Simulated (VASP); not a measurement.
Input:

```
CELL_PARAMETERS angstrom
      4.00934     0.00000     0.00000
      0.00000     4.00934     0.00000
      0.00000     0.00000     4.00934
ATOMIC_POSITIONS crystal
  Na 0.02993 0.01247 0.00000
  Nb 0.50000 0.50000 0.50000
  O  0.50000 0.50000 0.00000
  O  0.00000 0.50000 0.50000
  O  0.50000 0.00000 0.50000
```

These are PBE GGA, VASP's PBE PAW potentials (set 64) (plane waves; VASP) values and carry that method's errors. Settings: 520 eV cut-off, 4×4×4 Γ-centred mesh, Gaussian smearing of 0.050 eV, potentials Na_pv Nb_sv O.

Q: The ions are relaxed. Give the cell that the relaxation ends in.

A: 
```
CELL_PARAMETERS angstrom
      4.00934     0.00000     0.00000
      0.00000     4.00934     0.00000
      0.00000     0.00000     4.00934
ATOMIC_POSITIONS crystal
  Na 0.02993 0.01247 0.00000
  Nb 0.50000 0.50000 0.50000
  O  0.50000 0.50000 0.00000
  O  0.00000 0.50000 0.50000
  O  0.50000 0.00000 0.50000
```
Space group Pm (6), at a tolerance of 0.03 Å.

Q: How much energy does the relaxation gain?

A: The energy (σ→0) changes by -18.0 meV/atom, in 35 ionic steps.

The structure comes from a computed database's NaNbO3 entry (Pm-3m); how it stands against other phases isn't given here. This run relaxes the ions in a fixed cell. It ends in space group Pm. Symmetry was kept, so distortions that lower it aren't found.
